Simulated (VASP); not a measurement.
# Zr2ZnAs2 (P-3m1) in VASP: single point with r2SCAN

Aim: the single point of Zr2ZnAs2 with r2SCAN.

Program: VASP 6.6.1. These are calculated values, not measurements. Logs are shortened: lines on timing, memory, paths and dates and some standing lists are left out, and cuts for length are marked.

## 1. The crystal as given

It takes space group P-3m1 (No. 164, trigonal). The conventional cell has a = 4.743 Å, b = 4.743 Å, c = 5.417 Å, α = 90.00°, β = 90.00°, γ = 120.00°. Zr (site symmetry 3m) has 5 As at 2.69 to 2.74 Å and 3 Zn at 3.04 Å as nearest neighbours. Zn (site symmetry -3m) is surrounded by 6 Zr at 3.04 Å and 6 As at 3.08 Å. Around As (site symmetry 3m) lie 5 Zr at 2.69 to 2.74 Å and 3 Zn at 3.08 Å.

The cell was built by a generator and needn't be a form met in nature.

## 2. Single point, r2SCAN

The input, POSCAR:

```
Zr2ZnAs2
1.0
    4.7429349665      0.0000000000      0.0000000000
   -2.3714674832      4.1075021695      0.0000000000
    0.0000000000      0.0000000000      5.4170218154
Zr Zn As
2 1 2
Direct
    0.3333333333      0.6666666667      0.7583228800
    0.6666666667      0.3333333333      0.2416771200
    0.0000000000      0.0000000000      0.0000000000
    0.3333333333      0.6666666667      0.2621734055
    0.6666666667      0.3333333333      0.7378265945
```

The input, INCAR.step1:

```
SYSTEM = Zr2ZnAs2
PREC = Accurate ; ENCUT = 520
ISMEAR = 0 ; SIGMA = 0.1
LREAL = .FALSE. ; LASPH = .TRUE.
NELM = 100 ; NBANDS = 31
GGA = PE ; ALGO = Normal
EDIFF = 1E-4 ; LWAVE = .TRUE.
LCHARG = .FALSE.
```

The input, INCAR.step2:

```
SYSTEM = Zr2ZnAs2
PREC = Accurate ; ENCUT = 520
EDIFF = 1E-6 ; ISMEAR = 0
SIGMA = 0.1 ; LREAL = .FALSE.
LASPH = .TRUE. ; NELM = 100
ALGO = Normal ; ISIF = 2
LWAVE = .FALSE. ; LCHARG = .FALSE.
METAGGA = R2SCAN ; LMIXTAU = .TRUE.
NBANDS = 31 ; ISTART = 1
```

The input, KPOINTS:

```
Automatic mesh
0
G
  6 6 6
  0 0 0
```

Potentials or basis: VASP PAW PBE potentials, release 64 (Zr_sv, Zn, As).

Run with:

```console
> cat potpaw_PBE.64/Zr_sv/POTCAR potpaw_PBE.64/Zn/POTCAR potpaw_PBE.64/As/POTCAR > POTCAR
> cp INCAR.step1 INCAR
> mpirun -np 1 vasp_std > vasp.out
> cp INCAR.step2 INCAR
> mpirun -np 1 vasp_std > vasp.out
```

OUTCAR:

```text
SYSTEM = Zr2ZnAs2
   PREC = Accurate
   ENCUT = 520
   EDIFF = 1E-6
   ISMEAR = 0
   LREAL = .FALSE.
   LASPH = .TRUE.
   NELM = 100
   ISIF = 2
   METAGGA = R2SCAN
   ISTART = 1

 ion  position               nearest neighbor table
   1  0.333  0.667  0.758-   4 2.69   4 2.73   5 2.74   5 2.74   5 2.74   3 3.04   3 3.04   3 3.04
                             2 3.79   2 3.79   2 3.79
   2  0.667  0.333  0.242-   5 2.69   5 2.73   4 2.74   4 2.74   4 2.74   3 3.04   3 3.04   3 3.04
                             1 3.79   1 3.79   1 3.79
   3  0.000  0.000  0.000-   1 3.04   2 3.04   1 3.04   2 3.04   2 3.04   1 3.04
   4  0.333  0.667  0.262-   1 2.69   1 2.73   2 2.74   2 2.74   2 2.74
   5  0.667  0.333  0.738-   2 2.69   2 2.73   1 2.74   1 2.74   1 2.74

  LATTYP: Found a hexagonal cell.
 ALAT       =     4.7429349665
 C/A-ratio  =     1.1421244132

  Lattice vectors:

 A1 = (   4.7429349665,   0.0000000000,   0.0000000000)
 A2 = (  -2.3714674832,   4.1075021695,   0.0000000000)
 A3 = (   0.0000000000,   0.0000000000,   5.4170218154)

Analysis of symmetry for initial positions (statically):
=====================================================================
 Subroutine PRICEL returns:
 Original cell was already a primitive cell.

 Routine SETGRP: Setting up the symmetry group for a
 hexagonal supercell.

 Subroutine GETGRP returns: Found 12 space group operations
 (whereof 12 operations were pure point group operations)
 out of a pool of 24 trial point group operations.

The static configuration has the point symmetry D_3d.

Analysis of symmetry for dynamics (positions and initial velocities):
=====================================================================
 Subroutine PRICEL returns:
 Original cell was already a primitive cell.

 Routine SETGRP: Setting up the symmetry group for a
 hexagonal supercell.

 Subroutine GETGRP returns: Found 12 space group operations
 (whereof 12 operations were pure point group operations)
 out of a pool of 24 trial point group operations.

The dynamic configuration has the point symmetry D_3d.

 Subroutine INISYM returns: Found 12 space group operations
 (whereof 12 operations are pure point group operations),
 and found     1 'primitive' translations

----------------------------------------------------------------------------------------

                                     Primitive cell

  volume of cell :     105.5323

  direct lattice vectors                    reciprocal lattice vectors
     4.742934967  0.000000000  0.000000000     0.210839914  0.121728481  0.000000000
    -2.371467483  4.107502170  0.000000000     0.000000000  0.243456962  0.000000000
     0.000000000  0.000000000  5.417021815     0.000000000  0.000000000  0.184603281
[... 98 lines left out ...]
   POTIM  = 0.5000    time-step for ionic-motion
   TEBEG  =    0.0;   TEEND  =   0.0 temperature during run
   PSTRESS=    0.0 pullay stress
   NELECT =      46.0000    total number of electrons
   NUPDOWN=      -1.0000    fix difference up-down
   EMIN   =  10.00;   EMAX   =-10.00  energy-range for DOS
   EFERMI =   0.00;   METHOD = LEGACY
   ISMEAR =     0;   SIGMA  =   0.10  broadening in eV -4-tet -1-fermi 0-gaus
   EFERMI_NEDOS =   21; number of points for ismear=-14 and -15
   IALGO  =     38    algorithm
   IMIX   =      4    mixing-type and parameters
     AMIX     =   0.40;   BMIX     =  1.00
     AMIX_MAG =   1.60;   BMIX_MAG =  1.00
  volume/ion in A,a.u.               =      21.11       142.43
  Fermi-wavevector in a.u.,A,eV,Ry     =   1.241268  2.345657 20.963128  1.540746
  Thomas-Fermi vector in A             =   2.375673
   LORBIT       =      0    0 simple, 1 ext, 2 COOP (PROOUT), +10 PAW based schemes
   METAGGA = R2SCAN    functional components
   LHFCALC =     F    Hartree Fock is set to
   AEXX    =    0.0000 exact exchange contribution
   IVDW    =     0    specifies the selected vdW correction
   LEPSILON=     F    determine dielectric tensor
   LRPA    =     F    only Hartree local field effects (RPA)
 non-spin polarized calculation
 Gauss-broadening in eV      SIGMA  =   0.10
  energy-cutoff  :      520.00
  volume of cell :      105.53
 maximum number of plane-waves:      2871
 NGX is ok and might be reduce to    36
   NGX = 17   NGY = 17   NGZ = 21

 number of electron      45.9999987 magnetization

 Free energy of the ion-electron system (eV)
  ---------------------------------------------------
  ext. energy  EPLUGINS =         0.00000000
  ---------------------------------------------------
  free energy    TOTEN  =       -87.12147662 eV

  energy without entropy =      -87.10565071  energy(sigma->0) =      -87.11356367

 E-fermi :   6.9243     XC(G=0): -11.2085

 val. band max:        6.9181444522   @ k =   0.3333   0.1667   0.1667
 cond. band min:       6.9529274725   @ k =   0.3333   0.3333   0.0000
 fundamental gap:      0.0347830203
 Fermi energy:         6.9242934018

 k-point     1 :       0.0000    0.0000    0.0000
  band No.  band energies     occupation
      1     -44.4605      2.00000
      2     -44.4428      2.00000
      3     -21.9375      2.00000
      4     -21.8538      2.00000
      5     -21.8538      2.00000
      6     -21.7938      2.00000
[... 805 lines left out ...]
     30       9.7179      0.00000
     31      10.0881      0.00000

 [... further k-points ...]

------------------------ aborting loop because EDIFF is reached ----------------------------------------

  FORCE on cell =-STRESS in cart. coord.  units (eV):
  Direction    XX          YY          ZZ          XY          YZ          ZX
  --------------------------------------------------------------------------------------
  -------------------------------------------------------------------------------------
  Total       -0.8272455     -0.8272455     -0.3479903     -0.0000000      0.0000000     -0.0000000
  in kB      -12.5591266    -12.5591266     -5.2831407     -0.0000000      0.0000000     -0.0000000
  external PRESSURE =     -10.1337980 kB  Pullay stress =       0.0000000 kB

 VOLUME and BASIS-vectors are now :
 -----------------------------------------------------------------------------
  energy-cutoff  :      520.00
  volume of cell :      105.53
      direct lattice vectors                 reciprocal lattice vectors
     4.742934967  0.000000000  0.000000000     0.210839914  0.121728481  0.000000000
    -2.371467483  4.107502170  0.000000000     0.000000000  0.243456962  0.000000000
     0.000000000  0.000000000  5.417021815     0.000000000  0.000000000  0.184603281

 POSITION                                       TOTAL-FORCE (eV/Angst)
 -----------------------------------------------------------------------------------
     -0.00000      2.73833      4.10785         0.000000      0.000000     -0.017230
      2.37147      1.36917      1.30917        -0.000000      0.000000      0.017230
      0.00000      0.00000      0.00000        -0.000000      0.000000      0.000000
     -0.00000      2.73833      1.42020        -0.000000     -0.000000     -0.024196
      2.37147      1.36917      3.99682        -0.000000      0.000000      0.024196
 -----------------------------------------------------------------------------------
    total drift:                                0.000000     -0.000000      0.000000

  FREE ENERGIE OF THE ION-ELECTRON SYSTEM (eV)
  ---------------------------------------------------
  free  energy   TOTEN  =       -87.1214766166 eV

  energy  without entropy=      -87.1056507137  energy(sigma->0) =      -87.11356367
```

OUTCAR.step1:

```text
SYSTEM = Zr2ZnAs2
   PREC = Accurate
   ENCUT = 520
   ISMEAR = 0
   LREAL = .FALSE.
   LASPH = .TRUE.
   NELM = 100
[... 1052 lines left out ...]
      0.00000      0.00000      0.00000        -0.000000      0.000000      0.000000
     -0.00000      2.73833      1.42020        -0.000000     -0.000000      0.003752
      2.37147      1.36917      3.99682        -0.000000      0.000000     -0.003752
 -----------------------------------------------------------------------------------
    total drift:                               -0.000000     -0.000000      0.000000

  FREE ENERGIE OF THE ION-ELECTRON SYSTEM (eV)
  ---------------------------------------------------
  free  energy   TOTEN  =       -30.3668008776 eV

  energy  without entropy=      -30.3505954360  energy(sigma->0) =      -30.35869816
```

Wall time 4.3 min (1 thread of Intel Xeon Platinum 8488C (Sapphire Rapids), shared host); peak memory 0.3 GiB.

What came out:

```
Free energy            : -87.1215 eV
Pressure               : -1.0 GPa
Largest force          : 0.024 eV/Å
Band gap on the k mesh : none (metal or under the smearing width)
```

Forces on the atoms (eV/Å):
```
Zr   0.000  0.000 -0.017
Zr   0.000  0.000  0.017
Zn   0.000  0.000  0.000
As   0.000  0.000 -0.024
As   0.000  0.000  0.024
```

Levels at points of the mesh, in eV from the Fermi level:
| k point | band 19 | band 20 | band 21 | band 22 | band 23 | band 24 | band 25 | band 26 | band 27 | band 28 |
| --- | --- | --- | --- | --- | --- | --- | --- | --- | --- | --- |
| (0.00, 0.00, 0.00) | -3.82 | -3.82 | -1.78 | -0.67 | -0.64 | -0.64 | 1.10 | 1.13 | 1.13 | 1.34 |
| (0.50, 0.00, 0.00) | -3.62 | -3.35 | -1.93 | -1.69 | -1.20 | 0.20 | 0.31 | 0.76 | 1.62 | 2.30 |
| (0.00, 0.00, 0.50) | -4.49 | -3.80 | -3.80 | -1.64 | 0.46 | 1.21 | 1.21 | 1.28 | 1.28 | 2.32 |
| (0.50, 0.00, 0.50) | -3.80 | -3.76 | -3.46 | -1.31 | -0.41 | -0.04 | 1.05 | 1.86 | 1.91 | 2.12 |

Caveat: the PAW data sets were made with another functional, which shifts forces and pressure a little.
